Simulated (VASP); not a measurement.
# Molecules on rock-salt MgO(001), part 2 of 3

Do small molecules bind whole or split on this face, and how strongly? Model: rock-salt MgO(001), 2 x 2, four layers.

VASP 6.6.1, plane waves and PAW; the level of theory is named at each step.

So far: The structure; Relax the state, PBE; Potential of the state, PBE.

### 4. Relax the state, PBE

State “H2O, whole”: the free atoms relax, with the lowest layers held.

This step took 2 runs, an earlier one stopped by its limit of time or steps; the last is shown.

Level: PBE with D3(BJ); plane waves and PAW (Mg, O, H).

System, named by how it was started: H2O on rock-salt MgO(001), 2 x 2, four layers. The cell holds 35 atoms: 16 Mg, 17 O and 2 H. Cell: a = 5.996 Å, b = 5.996 Å, c = 23.256 Å, α = 90.0°, β = 90.0°, γ = 90.0°. It derives from MgO. Vacuum lies along c.

INCAR reads:

```
SYSTEM = Mg16H2O17
PREC = Normal
ENCUT = 400
EDIFF = 1E-05
NELM = 120
ISMEAR = 0
SIGMA = 0.05
LREAL = Auto
ALGO = Fast
GGA = PE
IVDW = 12
NBANDS = 92
LASPH = .TRUE.
LORBIT = 11
LWAVE = .FALSE.
LCHARG = .FALSE.
NCORE = 4
IBRION = 1
NSW = 90
ISIF = 2
EDIFFG = -0.04
POTIM = 0.3
MAXMIX = 40
IDIPOL = 3
LDIPOL = .TRUE.
DIPOL = 0.5 0.5 0.459
ISYM = 0
```

POSCAR reads:

```
Mg16H2O17
1.0
    5.9962655040      0.0000000000      0.0000000000
    0.0000000000      5.9962655040      0.0000000000
    0.0000000000      0.0000000000     23.2556316140
Mg O H
16 17 2
Selective dynamics
Direct
    0.0000000000      0.0000000000      0.3010023600  F F F
    0.0016020632      0.0023773913      0.4825085231  T T T
    0.0000000000      0.5000000000      0.3010023600  F F F
    0.0013165819      0.5011568593      0.4822701036  T T T
    0.5000000000      0.0000000000      0.3010023600  F F F
    0.5002357944      0.0023519610      0.4826009563  T T T
    0.5000000000      0.5000000000      0.3010023600  F F F
    0.5006929942      0.5011725320      0.4822357973  T T T
    0.2500000000      0.2500000000      0.3921630750  F F F
    0.2548793556      0.2613333993      0.5750326535  T T T
    0.2500000000      0.7500000000      0.3921630750  F F F
    0.2520833206      0.7501636511      0.5706009058  T T T
    0.7500000000      0.2500000000      0.3921630750  F F F
    0.7506434190      0.2542969882      0.5709497999  T T T
    0.7500000000      0.7500000000      0.3921630750  F F F
    0.7504983213      0.7504724721      0.5712047363  T T T
    0.2500000000      0.2500000000      0.3010023600  F F F
    0.2504845511      0.2508565608      0.4828005434  T T T
    0.2500000000      0.7500000000      0.3010023600  F F F
    0.2503607533      0.7525963328      0.4820128012  T T T
    0.7500000000      0.2500000000      0.3010023600  F F F
    0.7512275907      0.2502516144      0.4821100908  T T T
    0.7500000000      0.7500000000      0.3010023600  F F F
    0.7510055467      0.7525015681      0.4817864470  T T T
    0.0000000000      0.0000000000      0.3921630750  F F F
    0.9975631366      0.9983117058      0.5763313743  T T T
    0.0000000000      0.5000000000      0.3921630750  F F F
    0.9997845134      0.5039508530      0.5723082512  T T T
    0.5000000000      0.0000000000      0.3921630750  F F F
    0.5028354959      0.0007014977      0.5740698871  T T T
    0.5000000000      0.5000000000      0.3921630750  F F F
    0.5031314039      0.5042399079      0.5729956515  T T T
    0.2028072400      0.1829726812      0.6668172254  T T T
    0.0992312795      0.0765180102      0.6466684852  T T T
    0.3385484794      0.0969891103      0.6739907883  T T T
```

KPOINTS reads:

```
Automatic mesh
0
Monkhorst-Pack
2 2 1
0 0 0
```

The projector-augmented-wave data sets are Mg, O and H (PBE family, release 64).

Launch:

```
$ mpirun -np 4 vasp_std
```

The log of the run:

```text
[banner, memory and clock lines left out]
running    4 mpi-ranks, on    1 nodes
[...]
LDA part: xc-table for (Slater+PW92), standard interpolation
 POSCAR, INCAR and KPOINTS ok, starting setup
[...]
entering main loop
       N       E                     dE             d eps       ncg     rms          rms(c)
DAV:   1     0.108314291347E+04    0.10831E+04   -0.50596E+04   384   0.982E+02
DAV:   2    -0.483586891328E+02   -0.11315E+04   -0.11015E+04   508   0.277E+02
DAV:   3    -0.228570348929E+03   -0.18021E+03   -0.17905E+03   432   0.117E+02
DAV:   4    -0.233101418240E+03   -0.45311E+01   -0.45172E+01   448   0.217E+01
[...]
RMM:  22    -0.201618453251E+03   -0.15046E-04   -0.20010E-06   178   0.309E-03    0.763E-04
RMM:  23    -0.201618468023E+03   -0.14773E-04   -0.13700E-06   178   0.285E-03    0.841E-04
RMM:  24    -0.201618469037E+03   -0.10134E-05   -0.26791E-07   118   0.200E-03
   1 F= -.20876665E+03 E0= -.20876665E+03  d E =-.208767E+03
[... from here on, the cycles between the ionic steps are left out ...]
   2 F= -.20876690E+03 E0= -.20876690E+03  d E =-.250240E-03
   3 F= -.20876720E+03 E0= -.20876720E+03  d E =-.307147E-03
   4 F= -.20876743E+03 E0= -.20876743E+03  d E =-.222805E-03
   5 F= -.20876778E+03 E0= -.20876778E+03  d E =-.352415E-03
   6 F= -.20876803E+03 E0= -.20876803E+03  d E =-.246864E-03
   7 F= -.20876831E+03 E0= -.20876831E+03  d E =-.279983E-03
 BRION: g(F)=  0.788E-04 g(S)=  0.000E+00 retain N=  2 mean eig= 3.67
 eig:   1.125  6.223
 reached required accuracy - stopping structural energy minimisation
```

Run time: 1.9 min. Hardware: 4 MPI ranks of AMD EPYC 7R43, shared host; peak memory 0.75 GiB; 7.7 min of CPU time.

Parts of OUTCAR (step 4):

```text
 Edisp (eV)   -7.14747

 Edisp (eV)   -7.14730

  Total     -29.32554   -29.22911   -11.40292     0.03095    -0.60656    -0.25223
  in kB     -56.19101   -56.00623   -21.84926     0.05931    -1.16224    -0.48330
  external pressure =      -44.68 kB  Pullay stress =        0.00 kB

 POSITION                                       TOTAL-FORCE (eV/Angst)
 -----------------------------------------------------------------------------------
      0.00000      0.00000      7.00000         0.001038      0.000352      0.553589
      0.00846      0.01265     11.22175        -0.001874     -0.003559      0.003644
      0.00000      2.99813      7.00000         0.000883     -0.001520      0.543220
      0.00611      3.00338     11.21843        -0.003047     -0.005330      0.001705
      2.99813      0.00000      7.00000        -0.000695      0.000407      0.553468
      2.99912      0.01310     11.22459        -0.002982     -0.003563      0.003379
      2.99813      2.99813      7.00000        -0.000447     -0.001464      0.537616
      3.00212      3.00473     11.21429        -0.003465     -0.005119      0.002507
      1.49907      1.49907      9.12000         0.001532     -0.014700     -0.015970
      1.52837      1.56600     13.37650         0.001294     -0.003488      0.000232
      1.49907      4.49720      9.12000        -0.000069      0.042123     -0.056580
      1.51068      4.49554     13.27058        -0.003614     -0.003199      0.002742
      4.49720      1.49907      9.12000         0.013544     -0.022570     -0.056560
      4.49872      1.52353     13.27985        -0.003492     -0.004311      0.003764
[...]
-----------------------------------------------------------------------------------
    total drift:                                0.000215      0.033269     -0.014816

  FREE ENERGIE OF THE ION-ELECTRON SYSTEM (eV)
  ---------------------------------------------------
  free  energy   TOTEN  =      -208.7683062267 eV

  energy  without entropy=     -208.7683062267  energy(sigma->0) =     -208.76830623

[... 1 part as in an earlier step ...]

[... 3 further parts left out ...]
[key lines of the parts left out:]
E-fermi :  -1.8860
```

Numbers from this step:

```
energy(sigma→0) of the program : -208.7683 eV
ionic steps                    : 7
```

### 5. Potential of the state, PBE

State “H2O, whole”: a tighter run that also writes the potential.

Level: PBE with D3(BJ); plane waves and PAW (Mg, O, H).

INCAR reads:

```
SYSTEM = Mg16H2O17
PREC = Normal
ENCUT = 400
EDIFF = 1E-06
NELM = 120
ISMEAR = 0
SIGMA = 0.05
LREAL = Auto
ALGO = Fast
GGA = PE
IVDW = 12
NBANDS = 92
LASPH = .TRUE.
LORBIT = 11
LWAVE = .FALSE.
LCHARG = .FALSE.
NCORE = 4
IDIPOL = 3
LDIPOL = .TRUE.
DIPOL = 0.5 0.5 0.456
LVHAR = .TRUE.
LVACPOTAV = .TRUE.
NEDOS = 1500
```

POSCAR reads:

```
Mg16H2O17
1.0
    5.9962655040      0.0000000000      0.0000000000
    0.0000000000      5.9962655040      0.0000000000
    0.0000000000      0.0000000000     23.2556316140
Mg O H
16 17 2
Selective dynamics
Direct
    0.0000000000      0.0000000000      0.3010023600  F F F
    0.0014110918      0.0021103157      0.4825392438  T T T
    0.0000000000      0.5000000000      0.3010023600  F F F
    0.0010182242      0.5008747010      0.4823962606  T T T
    0.5000000000      0.0000000000      0.3010023600  F F F
    0.5001652703      0.0021854567      0.4826612783  T T T
    0.5000000000      0.5000000000      0.3010023600  F F F
    0.5006650514      0.5011009014      0.4822183902  T T T
    0.2500000000      0.2500000000      0.3921630750  F F F
    0.2548861853      0.2611628313      0.5751941385  T T T
    0.2500000000      0.7500000000      0.3921630750  F F F
    0.2519374160      0.7497238589      0.5706396081  T T T
    0.7500000000      0.2500000000      0.3921630750  F F F
    0.7502539666      0.2540797756      0.5710381168  T T T
    0.7500000000      0.7500000000      0.3921630750  F F F
    0.7500342879      0.7501079762      0.5711962888  T T T
    0.2500000000      0.2500000000      0.3010023600  F F F
    0.2505105559      0.2508038199      0.4828804683  T T T
    0.2500000000      0.7500000000      0.3010023600  F F F
    0.2503878099      0.7522670754      0.4820434288  T T T
    0.7500000000      0.2500000000      0.3010023600  F F F
    0.7510497023      0.2502817593      0.4821261571  T T T
    0.7500000000      0.7500000000      0.3010023600  F F F
    0.7508903191      0.7521623252      0.4818054974  T T T
    0.0000000000      0.0000000000      0.3921630750  F F F
    0.9971773595      0.9979455002      0.5760315638  T T T
    0.0000000000      0.5000000000      0.3921630750  F F F
    0.9992258604      0.5038619173      0.5724845404  T T T
    0.5000000000      0.0000000000      0.3921630750  F F F
    0.5028143285      0.0002479698      0.5741237428  T T T
    0.5000000000      0.5000000000      0.3921630750  F F F
    0.5032862550      0.5043022473      0.5731090114  T T T
    0.2029748277      0.1823016976      0.6666619504  T T T
    0.0993458396      0.0762381887      0.6463699802  T T T
    0.3375003059      0.0955210775      0.6742709524  T T T
```

KPOINTS is that of step 4.

Launch:

```
$ mpirun -np 4 vasp_std
```

The log of the run:

```text
[... set-up lines as in an earlier step ...]
 entering main loop
       N       E                     dE             d eps       ncg     rms          rms(c)
DAV:   1     0.110400245027E+04    0.11040E+04   -0.50352E+04   384   0.979E+02
DAV:   2    -0.423182412553E+02   -0.11463E+04   -0.11141E+04   504   0.279E+02
DAV:   3    -0.228455947808E+03   -0.18614E+03   -0.18486E+03   440   0.120E+02
DAV:   4    -0.233113684677E+03   -0.46577E+01   -0.46458E+01   448   0.222E+01
[...]
RMM:  23    -0.201621031063E+03   -0.13165E-04   -0.10939E-06   336   0.227E-03    0.880E-04
RMM:  24    -0.201621032185E+03   -0.11223E-05   -0.26062E-07   270   0.107E-03    0.474E-04
RMM:  25    -0.201621032872E+03   -0.68720E-06   -0.26806E-07   312   0.134E-03
 [... a notice as in an earlier step ...]

   1 F= -.20876833E+03 E0= -.20876833E+03  d E =-.319738E-11
```

Run time: 56 s. Hardware: 4 MPI ranks; peak memory 0.75 GiB; 3.6 min of CPU time.

Parts of OUTCAR (step 5):

```text
 Edisp (eV)   -7.14730

  Total     -29.33993   -29.24298   -11.41494     0.02999    -0.60693    -0.25237
  in kB     -56.21857   -56.03280   -21.87229     0.05747    -1.16294    -0.48356
  external pressure =      -44.71 kB  Pullay stress =        0.00 kB

 POSITION                                       TOTAL-FORCE (eV/Angst)
 -----------------------------------------------------------------------------------
      0.00000      0.00000      7.00000         0.001318      0.000909      0.553530
      0.00846      0.01265     11.22175        -0.001692     -0.003077      0.003041
      0.00000      2.99813      7.00000         0.001163     -0.000964      0.543155
      0.00611      3.00338     11.21843        -0.002857     -0.004757      0.001136
      2.99813      0.00000      7.00000        -0.000422      0.000965      0.553410
      2.99912      0.01310     11.22459        -0.002652     -0.003051      0.002681
      2.99813      2.99813      7.00000        -0.000175     -0.000906      0.537588
      3.00212      3.00473     11.21429        -0.003148     -0.004525      0.001778
      1.49907      1.49907      9.12000         0.001815     -0.014155     -0.016392
      1.52837      1.56600     13.37650         0.001545     -0.002803     -0.000523
      1.49907      4.49720      9.12000         0.000218      0.042682     -0.056947
      1.51068      4.49554     13.27058        -0.003376     -0.002796      0.002067
      4.49720      1.49907      9.12000         0.013814     -0.022024     -0.056900
      4.49872      1.52353     13.27985        -0.003152     -0.003668      0.003103
[...]
-----------------------------------------------------------------------------------
    total drift:                               -0.009501      0.013743     -0.003433

  FREE ENERGIE OF THE ION-ELECTRON SYSTEM (eV)
  ---------------------------------------------------
  free  energy   TOTEN  =      -208.7683285448 eV

  energy  without entropy=     -208.7683285448  energy(sigma->0) =     -208.76832854

[... 2 parts as in an earlier step ...]

[... 1 further part left out ...]
[key lines of the parts left out:]
E-fermi :  -1.9571
```

Numbers from this step:

* energy(sigma→0) of the program: -208.7683 eV

### 6. Free molecule: H2O, PBE

Each gas relaxes alone in a box.

Level: PBE with D3(BJ); plane waves and PAW (O, H).

System, named by how it was started: H2O. The cell holds 3 atoms: 1 O and 2 H. Its edges and angles: a = 10.000 Å, b = 12.500 Å, c = 12.000 Å, α = 90.0°, β = 90.0°, γ = 90.0°. Vacuum lies along a, b and c.

INCAR reads:

```
SYSTEM = H2O
PREC = Normal
ENCUT = 400
EDIFF = 1E-05
NELM = 120
ISMEAR = 0
SIGMA = 0.01
LREAL = Auto
ALGO = Normal
GGA = PE
IVDW = 12
NBANDS = 10
LASPH = .TRUE.
LORBIT = 11
LWAVE = .FALSE.
LCHARG = .FALSE.
NCORE = 4
IBRION = 2
NSW = 60
ISIF = 2
EDIFFG = -0.03
POTIM = 0.4
MAXMIX = 40
ISYM = 0
```

POSCAR reads:

```
H2O
1.0
   10.0000000000      0.0000000000      0.0000000000
    0.0000000000     12.5000000000      0.0000000000
    0.0000000000      0.0000000000     12.0000000000
O H
1 2
Direct
    0.5000000000      0.5000000000      0.5248458300
    0.5000000000      0.5610560000      0.4751541700
    0.5000000000      0.4389440000      0.4751541700
```

KPOINTS reads:

```
Automatic mesh
0
Gamma
1 1 1
0 0 0
```

PAW data sets: O and H (PBE family, release 64).

Launch:

```
$ mpirun -np 4 vasp_gam
```

The log of the run:

```text
[banner, memory and clock lines left out]
running    4 mpi-ranks, on    1 nodes
[...]
|                                                                             |
|               ----> ADVICE to this user running VASP <----                  |
|                                                                             |
|     You have a (more or less) 'small supercell' and for smaller cells       |
|     it is recommended to use the reciprocal-space projection scheme!        |
|     The real-space optimization is not efficient for small cells and it     |
|     is also less accurate ...                                               |
|     Therefore, set LREAL=.FALSE. in the INCAR file.                         |
|                                                                             |

 LDA part: xc-table for (Slater+PW92), standard interpolation
 POSCAR, INCAR and KPOINTS ok, starting setup
[...]
entering main loop
       N       E                     dE             d eps       ncg     rms          rms(c)
DAV:   1     0.780103821861E+02    0.78010E+02   -0.15358E+03    28   0.292E+02
DAV:   2     0.203849169164E+02   -0.57625E+02   -0.57357E+02    30   0.787E+01
DAV:   3    -0.136781410033E+02   -0.34063E+02   -0.34007E+02    32   0.717E+01
DAV:   4    -0.162454019779E+02   -0.25673E+01   -0.25666E+01    22   0.209E+01
[...]
DAV:  17    -0.142345619120E+02   -0.54851E-04   -0.24485E-06    20   0.887E-03    0.124E-03
DAV:  18    -0.142345785552E+02   -0.16643E-04   -0.45330E-07    20   0.354E-03    0.770E-04
DAV:  19    -0.142345874555E+02   -0.89002E-05   -0.20876E-07    20   0.229E-03
   1 F= -.14244428E+02 E0= -.14244428E+02  d E =-.142444E+02
[... from here on, the cycles between the ionic steps are left out ...]
   2 F= -.14242001E+02 E0= -.14242001E+02  d E =0.242646E-02
   3 F= -.14245232E+02 E0= -.14245232E+02  d E =-.804605E-03
   4 F= -.14245394E+02 E0= -.14245394E+02  d E =-.161812E-03
 trial-energy change:   -0.000162  1 .order   -0.000185   -0.000255   -0.000116
 step:   1.5831(harm=  1.5831)  dis= 0.00307  next Energy=   -14.245465 (dE=-0.233E-03)
 reached required accuracy - stopping structural energy minimisation
```

The job ended after 12 s (4 MPI ranks; peak memory 0.81 GiB).

Parts of OUTCAR (step 6):

```text
 Edisp (eV)   -0.00984

 Edisp (eV)   -0.00984

  Total      -0.86038    -0.68431    -0.79935     0.00000    -0.00000     0.00000
  in kB      -0.91899    -0.73092    -0.85380     0.00000    -0.00000     0.00000
  external pressure =       -0.83 kB  Pullay stress =        0.00 kB

 POSITION                                       TOTAL-FORCE (eV/Angst)
 -----------------------------------------------------------------------------------
      5.00000      6.25000      6.29895        -0.000044      0.000090     -0.024622
      5.00000      7.01738      5.70145         0.000022      0.017890      0.012321
      5.00000      5.48262      5.70145         0.000022     -0.017980      0.012301
 -----------------------------------------------------------------------------------
    total drift:                               -0.000058      0.000116     -0.001493

  FREE ENERGIE OF THE ION-ELECTRON SYSTEM (eV)
  ---------------------------------------------------
  free  energy   TOTEN  =       -14.2453939806 eV

  energy  without entropy=      -14.2453939806  energy(sigma->0) =      -14.24539398

[... 1 part as in an earlier step ...]

[... 3 further parts left out ...]
[key lines of the parts left out:]
E-fermi :  -7.0850
```

Numbers from this step:

| Quantity | Value |
| --- | --- |
| energy(sigma→0) of the program | -14.2454 eV |
| ionic steps | 4 |

[end of part 2 of 3]

[Lines on the potential files, build, host, timing and source positions are cut from VASP's logs without a mark.]

[Logs are printed without paths, hosts, clocks, repeated set-up lines and the standing remarks that a program may print on its own settings, such as how far it seeks lower states.]

[Hosts, paths, dates, database ids (printed as entryN), source tags and the programs' standing remarks are cut or masked in the printed files.]

[In band tables of VASP the shares of atoms and orbitals are scaled to a sum of 1 inside the atoms' spheres.]
